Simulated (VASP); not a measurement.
These are rev-vdW-DF2, VASP's PBE PAW potentials (set 64) (plane waves; VASP 6.6.1) values and carry that method's errors.

A VASP calculation is set up with these files.

### POSCAR
```
Mg2Sn
1
   -0.0000000000     3.3842891015     3.3842891015
    3.3842891015    -0.0000000000     3.3842891015
    3.3842891015     3.3842891015     0.0000000000
Mg Sn
2 1
Direct
  0.2500000000   0.2500000000   0.2500000000
  0.7500000000   0.7500000000   0.7500000000
  1.0000000000   0.0000000000   1.0000000000
```

INCAR:
```
# general
SYSTEM  =Mg2Sn
PREC    =Accurate
ENCUT   =520
LREAL   =.False.
LASPH   =.True.
ICHARG  =11

# electronic loop
EDIFF   =1E-7   # SCF stop (eV)
NELM    =100   # most electronic steps
ALGO    =Normal   # blocked Davidson
LMAXMIX =4

# smearing
ISMEAR  =0
SIGMA   =0.05

# functional
GGA     =MK
LUSE_VDW=.True.
AGGAC   =0.0
PARAM1  =0.1234568
PARAM2  =0.7114
ZAB_VDW =-1.8867

# output
LWAVE   =.False.
LCHARG  =.False.
LORBIT  =11
```

**KPOINTS**
```
k-points along high-symmetry lines
15
Line-mode
Reciprocal
  0.000000   0.000000   0.000000 ! GAMMA
  0.500000   0.000000   0.500000 ! X

  0.500000   0.000000   0.500000 ! X
  0.625000   0.250000   0.625000 ! U

  0.375000   0.375000   0.750000 ! K
  0.000000   0.000000   0.000000 ! GAMMA

  0.000000   0.000000   0.000000 ! GAMMA
  0.500000   0.500000   0.500000 ! L

  0.500000   0.500000   0.500000 ! L
  0.500000   0.250000   0.750000 ! W

  0.500000   0.250000   0.750000 ! W
  0.500000   0.000000   0.500000 ! X
```

POTCAR, in this order: Mg Sn_d (PBE.64 set). Program: vasp_std. Read from the step before: CHGCAR.

The resulting files:

File OUTCAR:
```
 ion  position               nearest neighbor table
   1  0.250  0.250  0.250-   3 2.93   3 2.93   3 2.93   3 2.93   2 3.38   2 3.38   2 3.38   2 3.38
                             2 3.38   2 3.38
   2  0.750  0.750  0.750-   3 2.93   3 2.93   3 2.93   3 2.93   1 3.38   1 3.38   1 3.38   1 3.38
                             1 3.38   1 3.38
   3  0.000  0.000  0.000-   2 2.93   2 2.93   2 2.93   1 2.93   1 2.93   1 2.93   2 2.93   1 2.93
  LATTYP: Found a face centered cubic cell.
 ALAT       =     6.7685782030
 Subroutine PRICEL returns:
 Original cell was already a primitive cell.
 Subroutine GETGRP returns: Found 48 space group operations
The static configuration has the point symmetry O_h .
The dynamic configuration has the point symmetry O_h .
 Subroutine INISYM returns: Found 48 space group operations
   k-points           NKPTS =     90   k-points in BZ     NKDIM =     90   number of bands    NBANDS=     13
   number of dos      NEDOS =    301   number of ions     NIONS =      3
   total plane-waves  NPLWV =  46656
   dimension x,y,z NGX =    36 NGY =   36 NGZ =   36
   dimension x,y,z NGXF=    72 NGYF=   72 NGZF=   72
   ions per type =               2   1
   PREC   = accura    normal or accurate (medium, high low for compatibility)
   ISTART =      0    job   : 0-new  1-cont  2-samecut
   ICHARG =     11    charge: 1-file 2-atom 10-const
   ISPIN  =      1    spin polarized calculation?
   LNONCOLLINEAR =      F non collinear calculations
   LSORBIT =      F    spin-orbit coupling
   INIWAV =      1    electr: 0-lowe 1-rand  2-diag
   ENCUT  =  520.0 eV  38.22 Ry    6.18 a.u.   8.90  8.90  8.90*2*pi/ulx,y,z
   NELM   =    100;   NELMIN=  2; NELMDL= -5     # of ELM steps
   EDIFF  = 0.1E-06   stopping-criterion for ELM
   LREAL  =      F    real-space projection
   NLSPLINE    = F    spline interpolate recip. space projectors
   LMAXMIX     =    4 max onsite mixed and CHGCAR
   VOSKOWN=      0    Vosko Wilk Nusair interpolation
   EDIFFG = 0.1E-05   stopping-criterion for IOM
   NSW    =      0    number of steps for IOM
   NBLOCK =      1;   KBLOCK =      1    inner block; outer block
   IBRION =     -1    ionic relax: 0-MD 1-quasi-New 2-CG
   NFREE  =      0    steps in history (QN), initial steepest desc. (CG)
   ISIF   =      2    stress and relaxation
   ISYM   =      2    0-nonsym 1-usesym 2-fastsym
   TEIN   =    0.0    initial temperature
   TEBEG  =    0.0;   TEEND  =   0.0 temperature during run
   SMASS  =  -3.00    Nose mass-parameter (am)
   PSTRESS=    0.0 pullay stress
   NELECT =      18.0000    total number of electrons
   EFERMI =   0.00;   METHOD = LEGACY
   ISMEAR =     0;   SIGMA  =   0.05  broadening in eV -4-tet -1-fermi 0-gaus
   IALGO  =     38    algorithm
   LDIAG  =      T    sub-space diagonalisation (order eigenvalues)
   IMIX   =      4    mixing-type and parameters
     AMIX     =   0.40;   BMIX     =  1.00
     AMIX_MAG =   1.60;   BMIX_MAG =  1.00
     AMIN     =   0.10
   GGA     = MK    functional components
   VOSKOWN =     0    Vosko Wilk Nusair interpolation
   LHFCALC =     F    Hartree Fock is set to
   LHFONE  =     F    Hartree Fock one center treatment
   AEXX    =    0.0000 exact exchange contribution
   LUSE_VDW   =     T    switch on vdW DFT
   IVDW    =     0    specifies the selected vdW correction
   LEPSILON=     F    determine dielectric tensor
   LRPA    =     F    only Hartree local field effects (RPA)
  energy-cutoff  :      520.00
  volume of cell :       77.52
      direct lattice vectors                 reciprocal lattice vectors
     0.000000000  3.384289101  3.384289101    -0.147741515  0.147741515  0.147741515
     3.384289101  0.000000000  3.384289101     0.147741515 -0.147741515  0.147741515
     3.384289101  3.384289101  0.000000000     0.147741515  0.147741515 -0.147741515
 k-point     1 :   0.0000 0.0000 0.0000  plane waves:    2085
 k-point     2 :   0.0357 0.0000 0.0357  plane waves:    2089
 k-point     3 :   0.0714 0.0000 0.0714  plane waves:    2089
 k-point     4 :   0.1071 0.0000 0.1071  plane waves:    2077
 k-point     5 :   0.1429 0.0000 0.1429  plane waves:    2085
 k-point     6 :   0.1786 0.0000 0.1786  plane waves:    2061
...
```

**OSZICAR**
```
       N       E                     dE             d eps       ncg     rms          rms(c)
DAV:   1     0.924469804719E+02    0.92447E+02   -0.85126E+03  2350   0.142E+03
DAV:   2     0.563662431931E+01   -0.86810E+02   -0.84755E+02  2380   0.306E+02
DAV:   3    -0.744893356929E+00   -0.63815E+01   -0.60830E+01  3031   0.802E+01
DAV:   4    -0.908330837726E+00   -0.16344E+00   -0.16255E+00  2814   0.139E+01
DAV:   5    -0.914462324756E+00   -0.61315E-02   -0.61300E-02  3299   0.245E+00
DAV:   6    -0.914720306445E+00   -0.25798E-03   -0.25798E-03  3151   0.403E-01
DAV:   7    -0.914722574207E+00   -0.22678E-05   -0.22680E-05  3275   0.400E-02
DAV:   8    -0.914722622571E+00   -0.48364E-07   -0.47812E-07  2830   0.554E-03
   1 F= -.91472262E+00 E0= -.91182612E+00  d E =-.579301E-02
```

OUTCAR:
```
 val. band max:        4.1631147544   @ k =   0.5268   0.0536   0.5268

 cond. band min:       4.1754936917   @ k =   0.0536   0.0536   0.1071



 k-point     1 :       0.0000    0.0000    0.0000
  band No.  band energies     occupation
      1     -16.6974      2.00000
      2     -16.6974      2.00000
      3     -16.6974      2.00000
      4     -16.6570      2.00000
      5     -16.6570      2.00000
      6      -4.9036      2.00000
      7       4.1940      0.56854
      8       4.1940      0.56854
      9       4.1940      0.56851
     10       5.5659      0.00000
     11       6.3780      0.00000
     12       6.3780      0.00000
     13       6.3780      0.00000

 k-point     2 :       0.0357    0.0000    0.0357
  band No.  band energies     occupation
      1     -16.6974      2.00000
      2     -16.6973      2.00000
      3     -16.6973      2.00000
      4     -16.6570      2.00000
      5     -16.6570      2.00000
      6      -4.8899      2.00000
      7       4.0341      1.99992
      8       4.1304      1.78126
      9       4.1304      1.78125
     10       5.7344      0.00000
     11       6.2926      0.00000
     12       6.4629      0.00000
     13       6.4629      0.00000

 k-point     3 :       0.0714    0.0000    0.0714
  band No.  band energies     occupation
      1     -16.6975      2.00000
      2     -16.6970      2.00000
      3     -16.6970      2.00000
      4     -16.6571      2.00000
      5     -16.6568      2.00000
      6      -4.8487      2.00000
      7       3.6832      2.00000
      8       3.9648      2.00000
      9       3.9648      2.00000
     10       6.0831      0.00000
     11       6.1035      0.00000
     12       6.6917      0.00000
     13       6.6917      0.00000

 k-point     4 :       0.1071    0.0000    0.1071
  band No.  band energies     occupation
      1     -16.6977      2.00000
      2     -16.6966      2.00000
      3     -16.6966      2.00000
      4     -16.6572      2.00000
...
```

The density is held fixed in this step, so its total energy and stress have no physical meaning. Unless said otherwise, spin-orbit coupling is left out, though it shifts the bands of the heavy elements here.

The compound is Mg2Sn in the antifluorite structure. It was relaxed first.
